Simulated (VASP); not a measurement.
Output of a VASP run:

**OSZICAR**
```
       N       E                     dE             d eps       ncg     rms          rms(c)
DAV:   1     0.703447045448E+02    0.70345E+02   -0.64109E+03 10272   0.117E+03
DAV:   2    -0.918987174554E+01   -0.79535E+02   -0.77810E+02 10570   0.328E+02
DAV:   3    -0.104593651026E+02   -0.12695E+01   -0.12476E+01 10768   0.480E+01
DAV:   4    -0.104675952351E+02   -0.82301E-02   -0.81433E-02 10406   0.394E+00
DAV:   5    -0.104676676733E+02   -0.72438E-04   -0.72440E-04 10618   0.385E-01    0.168E+01
DAV:   6    -0.898841258614E+01    0.14793E+01   -0.64520E+00 10282   0.369E+01    0.133E+00
DAV:   7    -0.897021337726E+01    0.18199E-01   -0.26400E-02 10318   0.270E+00    0.841E-01
DAV:   8    -0.896109762887E+01    0.91157E-02   -0.68111E-03 10382   0.132E+00    0.596E-02
DAV:   9    -0.896113909748E+01   -0.41469E-04   -0.11662E-04 10282   0.168E-01    0.282E-02
DAV:  10    -0.896113982041E+01   -0.72292E-06   -0.99890E-06 10358   0.452E-02
   1 F= -.89611398E+01 E0= -.89614598E+01  d E =0.960018E-03
```

**OUTCAR**
```
------------------------ aborting loop because EDIFF is reached ----------------------------------------
  FORCE on cell =-STRESS in cart. coord.  units (eV):
  Direction    XX          YY          ZZ          XY          YZ          ZX
  --------------------------------------------------------------------------------------
  Total       -1.1430573     -1.1107744     -0.8336486      0.0000000     -0.0000000      0.0000000
  in kB     -127.7463178   -124.1384299    -93.1672843      0.0000000     -0.0000000      0.0000000
  external PRESSURE =    -115.0173440 kB  Pullay stress =       0.0000000 kB
  volume of cell :       14.34
      direct lattice vectors                 reciprocal lattice vectors
    -1.546483000  1.542520000  1.502430000     0.000000000  0.324144906  0.332794207
     1.546483000 -1.542520000  1.502430000     0.323314256  0.000000000  0.332794207
     1.546483000  1.542520000 -1.502430000     0.323314256  0.324144906  0.000000000
 POSITION                                       TOTAL-FORCE (eV/Angst)
 -----------------------------------------------------------------------------------
      0.00000      0.00000      0.00000         0.000000      0.000000      0.000000
 -----------------------------------------------------------------------------------
    total drift:                                0.000000     -0.000000      0.000000
  FREE ENERGIE OF THE ION-ELECTRON SYSTEM (eV)
  ---------------------------------------------------
  free  energy   TOTEN  =        -8.9611398204 eV

  energy  without entropy=       -8.9620998380  energy(sigma->0) =       -8.96145983
```
(Selected blocks of OUTCAR.)

File POSCAR:
```
V
1
   -1.5464830000     1.5425200000     1.5024300000
    1.5464830000    -1.5425200000     1.5024300000
    1.5464830000     1.5425200000    -1.5024300000
V
1
Direct
  0.0000000000   0.0000000000   0.0000000000
```

Task: Write an INCAR and KPOINTS that could have produced this output.

Result: One answer among several that fit: the input of the run itself, PBE GGA, plane waves, VASP's PBE PAW potentials (set 64).

**KPOINTS**
```
kpoints
0
G
15 15 15
```

### INCAR
```
ALGO=Normal
EDIFF=1E-6
ENCUT=400
GGA=PE
ISIF=2
ISMEAR=1
LASPH=.True.
LCHARG=.False.
LMAXMIX=4
LREAL=.False.
LWAVE=.False.
NELM=100
PREC=Accurate
SIGMA=0.1
SYSTEM=V
```

POTCAR, in this order: V_sv (PBE.64 set). Program: vasp_std.

The compound is V in the bcc structure. The cell was not relaxed at this level, and the lattice is strained to body-centred orthorhombic (Immm). The run is not spin-polarised, so no magnetic state was tried.
